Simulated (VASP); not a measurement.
VASP runs on CaPt$_{5}$ (space group P1) share one base input (LDA (Ceperley-Alder, Perdew-Zunger), plane waves, VASP's LDA PAW potentials (set 64)) and change the settings named in each case.

File POSCAR:
```
CaPt5
1
    5.3556600000     0.0000000000     0.0000000000
   -2.6778300000     4.6381380000     0.0000000000
    0.0000000000     0.0000000000     4.3944300000
Ca Pt
1 5
Direct
  0.0003070000   0.0009580000   0.0120460000
  0.3324190000   0.6895110000   0.0319320000
  0.6742000000   0.3365470000  -0.0506120000
  0.5029350000  -0.0007300000   0.4991980000
  0.4909210000   0.5017160000   0.5194180000
 -0.0007820000   0.4719980000   0.4880180000
```

File KPOINTS:
```
Automatic mesh
0
Gamma
4 4 4
0 0 0
```

**INCAR**
```
NELM  =  100
SYSTEM  =  CaPt5
ISIF  =  2
LASPH  =  .True.
ISMEAR  =  0
LMAXMIX  =  6
PREC  =  Accurate
LCHARG  =  .False.
LWAVE  =  .False.
SIGMA  =  0.1   ! width (eV)
ALGO  =  Normal   ! blocked Davidson
ENCUT  =  300
LREAL  =  .False.
EDIFF  =  1E-6
```

POTCAR, in this order: Ca_sv Pt (LDA.64 set). Program: vasp_std.

| change | E(σ→0) (eV/atom) | pressure (GPa) | largest force (eV/Å) | −TS (eV) |
|---|---|---|---|---|
| base run | -6.9816 | -2.27 | 3.943 | -0.0238 |
| GGA = PS, POTCAR Ca_sv Pt (PBE.64 set) | -6.5139 | [?] | [?] | [?] |
| GGA_COMPAT = .FALSE., LNONCOLLINEAR = .TRUE., LSORBIT = .TRUE., MAGMOM = 0.0 0.0 0.0 0.0 0.0 0.0 0.0 0.0 0.0 0.0 0.0 0.0 0.0 0.0 0.0 0.0 0.0 0.0, program vasp_ncl | -7.2881 | [?] | [?] | [?] |
| KPOINTS 1×1×1 Γ-centred mesh | -5.7626 | 16.54 | 2.207 | -0.1478 |

Q: What belongs in the gaps?

A: 
- GGA = PS, POTCAR Ca_sv Pt (PBE.64 set), pressure (GPa): 1.30
- GGA = PS, POTCAR Ca_sv Pt (PBE.64 set), largest force (eV/Å): 4.072
- GGA = PS, POTCAR Ca_sv Pt (PBE.64 set), −TS (eV): -0.0240
- GGA_COMPAT = .FALSE., LNONCOLLINEAR = .TRUE., LSORBIT = .TRUE., MAGMOM = 0.0 0.0 0.0 0.0 0.0 0.0 0.0 0.0 0.0 0.0 0.0 0.0 0.0 0.0 0.0 0.0 0.0 0.0, program vasp_ncl, pressure (GPa): -2.22
- GGA_COMPAT = .FALSE., LNONCOLLINEAR = .TRUE., LSORBIT = .TRUE., MAGMOM = 0.0 0.0 0.0 0.0 0.0 0.0 0.0 0.0 0.0 0.0 0.0 0.0 0.0 0.0 0.0 0.0 0.0 0.0, program vasp_ncl, largest force (eV/Å): 3.973
- GGA_COMPAT = .FALSE., LNONCOLLINEAR = .TRUE., LSORBIT = .TRUE., MAGMOM = 0.0 0.0 0.0 0.0 0.0 0.0 0.0 0.0 0.0 0.0 0.0 0.0 0.0 0.0 0.0 0.0 0.0 0.0, program vasp_ncl, −TS (eV): -0.0272

Energies of different potentials or functionals have different zeros.  Unless said otherwise, spin-orbit coupling is left out, though it shifts the bands of the heavy elements here. At 300 eV the pressure can carry a Pulay error.

Left out are runs that ran out of time, are held back, or changed the cell or the kind of run, fixed moments of cells without a moment, rows past the twelfth, gaps on odd meshes, pressures of charged cells and columns that move by less than the noise.

The structure comes from a computed database's CaPt5 entry; how it stands against other phases isn't given here. The cell was not relaxed at this level, its atoms were moved at random.
